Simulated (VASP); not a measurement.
**VASP 6.6.1, PBE single-point calculation, Ga2BiP (ordered alloy on zincblende lattice)**

INCAR

```
ENCUT = 520
GGA = PE
NBANDS = 31
LREAL = .FALSE.
EDIFF = 1E-7
NELM = 120
LWAVE = .FALSE.
IBRION = -1
ISIF = 2
NSW = 0
SIGMA = 0.02
LCHARG = .FALSE.
PREC = Accurate
ISMEAR = -1
LASPH = .TRUE.
```

KPOINTS

```
KPOINTS created by Atomic Simulation Environment
0
Gamma
8 8 8
0 0 0
```

KPOINTS_OPT

```
special points
10
Reciprocal
0.0000000000 0.0000000000 0.0000000000 1
0.5000000000 0.0000000000 0.0000000000 1
0.5000000000 0.1871270218 -0.1871270218 1
0.8128729782 0.5000000000 0.1871270218 1
0.5000000000 0.5000000000 0.5000000000 1
0.3435635109 0.0000000000 -0.3435635109 1
0.6564364891 0.3435635109 0.0000000000 1
0.5000000000 0.5000000000 0.0000000000 1
0.6564364891 0.6564364891 0.1871270218 1
0.8128729782 0.3435635109 0.3435635109 1
```

POSCAR

```
P  Bi Ga
 1.0000000000000000
     2.0830587627562864    1.2026545374151500    6.8649705892313753
    -2.0830587627562864    1.2026545374151500    6.8649705892313753
    -0.0000000000000000   -2.4053090748303010    6.8649705892313753
 P   Bi  Ga
   1   1   2
Cartesian
  0.0000000000000000  0.0000000000000000 -0.0028490532024851
  0.0000000000000001 -0.0000000000000004 10.3231268850288860
 -0.0000000000000001 -0.0000000000000009 13.0710502436307365
  0.0000000000000000 -0.0000000000000001  2.3523116341605204
```

VASP ran with the recommended PBE PAW datasets (46 valence electrons in the cell).

Command

```
mpirun -np 1 vasp_std
```

OSZICAR

```
N       E                     dE             d eps       ncg     rms          rms(c)
DAV:   1     0.396846503353E+03    0.39685E+03   -0.22699E+04  4129   0.218E+03
DAV:   2     0.327403884682E+02   -0.36411E+03   -0.35172E+03  4170   0.523E+02
DAV:   3    -0.136788300033E+02   -0.46419E+02   -0.45621E+02  4846   0.159E+02
DAV:   4    -0.155888838575E+02   -0.19101E+01   -0.19057E+01  4917   0.353E+01
DAV:   5    -0.156641371125E+02   -0.75253E-01   -0.75246E-01  6195   0.645E+00    0.432E+00
DAV:   6    -0.153787913533E+02    0.28535E+00   -0.53138E-01  5397   0.819E+00    0.257E+00
DAV:   7    -0.153486802410E+02    0.30111E-01   -0.23139E-01  4843   0.302E+00    0.105E+00
DAV:   8    -0.153493639666E+02   -0.68373E-03   -0.39595E-02  5076   0.196E+00    0.234E-01
DAV:   9    -0.153501809167E+02   -0.81695E-03   -0.68898E-03  4961   0.807E-01    0.134E-01
DAV:  10    -0.153503252227E+02   -0.14431E-03   -0.88766E-04  5599   0.203E-01    0.895E-02
DAV:  11    -0.153505554579E+02   -0.23024E-03   -0.29016E-04  4457   0.106E-01    0.143E-02
DAV:  12    -0.153505730806E+02   -0.17623E-04   -0.31878E-05  5393   0.344E-02    0.121E-02
DAV:  13    -0.153505772832E+02   -0.42026E-05   -0.72635E-06  4853   0.124E-02    0.559E-03
DAV:  14    -0.153505780373E+02   -0.75414E-06   -0.19371E-06  4889   0.955E-03    0.401E-03
DAV:  15    -0.153505781490E+02   -0.11161E-06   -0.15893E-07  3917   0.282E-03    0.201E-03
DAV:  16    -0.153505781670E+02   -0.18031E-07   -0.49157E-08  2988   0.159E-03
   1 F= -.15350578E+02 E0= -.15350004E+02  d E =-.114766E-02
       N       E                     dE             ncg
DAV:   1     0.667235521354E+04   -0.12541E+05      620
DAV:   2     0.303742277962E+04   -0.36349E+04      641
DAV:   3     0.258292568932E+04   -0.45450E+03      740
DAV:   4     0.256488277612E+04   -0.18043E+02      772
DAV:   5     0.256414967299E+04   -0.73310E+00      948
DAV:   6     0.256413029808E+04   -0.19375E-01      835
DAV:   7     0.256412977308E+04   -0.52499E-03      956
DAV:   8     0.256412975804E+04   -0.15043E-04      893
DAV:   9     0.256412975756E+04   -0.47916E-06      764
DAV:  10     0.256412975755E+04   -0.16034E-07      493
```

From OUTCAR

```
k-points           NKPTS =     65   k-points in BZ     NKDIM =     65   number of bands    NBANDS=     31

   NELECT =      46.0000    total number of electrons

   dimension x,y,z NGX =    54 NGY =   54 NGZ =   54
   dimension x,y,z NGXF=   108 NGYF=  108 NGZF=  108

  energy-cutoff  :      520.00
  volume of cell :      103.19
      direct lattice vectors                 reciprocal lattice vectors
     2.083058763  1.202654537  6.864970589     0.240031635  0.138582329  0.048555683
    -2.083058763  1.202654537  6.864970589    -0.240031635  0.138582329  0.048555683
     0.000000000 -2.405309075  6.864970589     0.000000000 -0.277164658  0.048555683

 k-points in reciprocal lattice and weights: KPOINTS created by Atomic Simulation Env
   0.00000000  0.00000000  0.00000000       0.002
   0.12500000  0.00000000 -0.00000000       0.012
   0.25000000  0.00000000 -0.00000000       0.012
   0.37500000  0.00000000 -0.00000000       0.012
   0.50000000  0.00000000 -0.00000000       0.006
   0.12500000  0.12500000 -0.00000000       0.012
   0.25000000  0.12500000 -0.00000000       0.023
   0.37500000  0.12500000 -0.00000000       0.023
   ...

 E-fermi :   5.1784

 k-point     1 :       0.0000    0.0000    0.0000
  band No.  band energies     occupation
      1     -17.4636      2.00000
      2     -17.4636      2.00000
      3     -17.4612      2.00000
      4     -17.4130      2.00000
      5     -17.4130      2.00000
      6     -10.4924      2.00000
      7     -10.4470      2.00000
      8     -10.4470      2.00000
      9     -10.4079      2.00000
     10     -10.4079      2.00000
     11     -10.0435      2.00000
     12      -9.9882      2.00000
     13      -9.9882      2.00000
     14      -9.9402      2.00000
     15      -9.9402      2.00000
     16      -7.6436      2.00000
     17      -6.0799      2.00000
     18      -1.8233      2.00000
     19       2.9803      2.00000
     20       2.9803      2.00000
     21       4.0274      2.00000
     22       4.4291      2.00000
     23       5.4800      0.00000
     24       5.4800      0.00000
     25       5.5818      0.00000
     26       7.7934      0.00000
     27       7.7934      0.00000
     28       8.2351      0.00000
     29       9.0330      0.00000
     30       9.0330      0.00000
     31      10.8309      0.00000

 k-point     2 :       0.1250    0.0000   -0.0000
  band No.  band energies     occupation
      1     -17.4650      2.00000
      2     -17.4614      2.00000
      3     -17.4585      2.00000
      4     -17.4138      2.00000
      5     -17.4111      2.00000
      6     -10.4911      2.00000
      7     -10.4503      2.00000
      8     -10.4447      2.00000
      9     -10.4089      2.00000
     10     -10.4069      2.00000
     11     -10.0425      2.00000
     12      -9.9956      2.00000
     13      -9.9857      2.00000
     14      -9.9429      2.00000
     15      -9.9413      2.00000
     16      -7.4906      2.00000
     17      -5.9815      2.00000
     18      -1.7477      2.00000
     19       1.8353      2.00000
     20       2.7951      2.00000
     21       3.3739      2.00000
     22       4.1701      2.00000
     23       5.0303      1.99878
     24       5.3890      0.00005
     25       6.7303      0.00000
     26       7.6826      0.00000
     27       8.3184      0.00000
     28       8.4570      0.00000
     29       9.2122      0.00000
     30       9.5502      0.00000
     31      11.6173      0.00000

 k-point     3 :       0.2500    0.0000   -0.0000
  band No.  band energies     occupation
      1     -17.4686      2.00000
      2     -17.4570      2.00000
      3     -17.4525      2.00000
      4     -17.4152      2.00000
      5     -17.4056      2.00000
      6     -10.4906      2.00000
      7     -10.4557      2.00000
      8     -10.4399      2.00000
      9     -10.4112      2.00000
     10     -10.4036      2.00000
     11     -10.0449      2.00000
     12     -10.0083      2.00000
     13      -9.9796      2.00000
     14      -9.9483      2.00000
     15      -9.9439      2.00000
     16      -7.0557      2.00000
     17      -5.7374      2.00000
     18      -1.6477      2.00000
     19       0.5335      2.00000
     20       1.7077      2.00000
     21       2.4213      2.00000
     22       3.4133      2.00000
     23       4.2951      2.00000
     24       6.0384      0.00000
     25       7.1246      0.00000
     26       7.7460      0.00000
     27       8.9314      0.00000
     28       9.3823      0.00000
     29      10.2318      0.00000
     30      10.5846      0.00000
     31      11.2137      0.00000

 k-point     4 :       0.3750    0.0000   -0.0000
  band No.  band energies     occupation
      1     -17.4722      2.00000
      2     -17.4536      2.00000
      3     -17.4475      2.00000
      4     -17.4157      2.00000
      5     -17.3990      2.00000
      6     -10.4944      2.00000
      7     -10.4566      2.00000
      8     -10.4363      2.00000
      9     -10.4133      2.00000
     10     -10.3991      2.00000
     11     -10.0560      2.00000
     12     -10.0117      2.00000
     13      -9.9736      2.00000
     14      -9.9530      2.00000
     15      -9.9464      2.00000
     16      -6.4242      2.00000
     17      -5.5598      2.00000
     18      -1.7609      2.00000
     19      -0.5322      2.00000
     20       1.0254      2.00000
     21       2.1152      2.00000
     22       2.4787      2.00000
     23       3.7604      2.00000
     24       5.9754      0.00000
     25       7.2488      0.00000
     26       8.0714      0.00000
     27       9.4371      0.00000
     28       9.9981      0.00000
     29      10.3180      0.00000
     30      11.1059      0.00000
     31      11.2429      0.00000

 k-point     5 :       0.5000    0.0000   -0.0000
  band No.  band energies     occupation
      1     -17.4737      2.00000
      2     -17.4525      2.00000
      3     -17.4458      2.00000
      4     -17.4155      2.00000
      5     -17.3960      2.00000
      6     -10.4970      2.00000
      7     -10.4560      2.00000
      8     -10.4351      2.00000
      9     -10.4142      2.00000
     10     -10.3968      2.00000
     11     -10.0623      2.00000
     12     -10.0111      2.00000
     13      -9.9711      2.00000
     14      -9.9548      2.00000
     15      -9.9473      2.00000
     16      -5.8314      2.00000
     17      -5.7778      2.00000
     18      -1.7227      2.00000
     19      -1.2361      2.00000
     20       1.3335      2.00000
     21       1.7717      2.00000
     22       2.0023      2.00000
     23       3.5705      2.00000
     24       5.9000      0.00000
     25       7.2470      0.00000
     26       8.6136      0.00000
     27       8.8150      0.00000
     28      10.0784      0.00000
     29      10.5507      0.00000
     30      10.7540      0.00000
     31      11.1485      0.00000

 k-point     6 :       0.1250    0.1250   -0.0000
  band No.  band energies     occupation
      1     -17.4650      2.00000
      2     -17.4614      2.00000
      3     -17.4585      2.00000
      4     -17.4138      2.00000
      5     -17.4111      2.00000
      6     -10.4911      2.00000
      7     -10.4503      2.00000
      8     -10.4447      2.00000
      9     -10.4089      2.00000
     10     -10.4069      2.00000
     11     -10.0426      2.00000
     12      -9.9956      2.00000
     13      -9.9857      2.00000
     14      -9.9429      2.00000
     15      -9.9413      2.00000
     16      -7.4781      2.00000
     17      -6.0106      2.00000
     18      -1.6956      2.00000
     19       1.8268      2.00000
     20       2.7631      2.00000
     21       3.2364      2.00000
     22       4.3624      2.00000
     23       5.1469      1.65771
     24       5.2354      0.10969
     25       6.5476      0.00000
     26       8.0068      0.00000
     27       8.1413      0.00000
     28       8.5958      0.00000
     29       9.1066      0.00000
     30       9.5915      0.00000
     31      11.4483      0.00000

 ...

  Total        1.2632553      1.2632553      1.6051770      0.0000000     -0.0000000      0.0000000
  in kB       19.6141447     19.6141447     24.9230486      0.0000000     -0.0000000      0.0000000
  external PRESSURE =      21.3837794 kB  Pullay stress =       0.0000000 kB

 POSITION                                       TOTAL-FORCE (eV/Angst)
 -----------------------------------------------------------------------------------
      0.00000     -0.00000     20.59206         0.000000      0.000000     -0.009059
      0.00000     -0.00000     10.32313         0.000000     -0.000000      0.104024
      0.00000     -0.00000     13.07105         0.000000      0.000000      0.001522
      0.00000     -0.00000      2.35231         0.000000      0.000000     -0.096487
 -----------------------------------------------------------------------------------
    total drift:                               -0.000000     -0.000000      0.000194

  FREE ENERGIE OF THE ION-ELECTRON SYSTEM (eV)
  ---------------------------------------------------
  free  energy   TOTEN  =       -15.3505781670 eV

  energy  without entropy=      -15.3494305040  energy(sigma->0) =      -15.35000434
```

```json
{"gap between bands v and c": "-0.46 eV (bands overlap: a metal)", "least direct gap": "0.00 eV", "pressure": "2.1 GPa", "largest force": "0.10 eV/Å"}
```

Band v is the last that the valence electrons fill when counted band by band, and c is the next.

The run took about 12 min on one core of a shared host (Intel Xeon Platinum 8488C) and held 0.52 GiB at most.
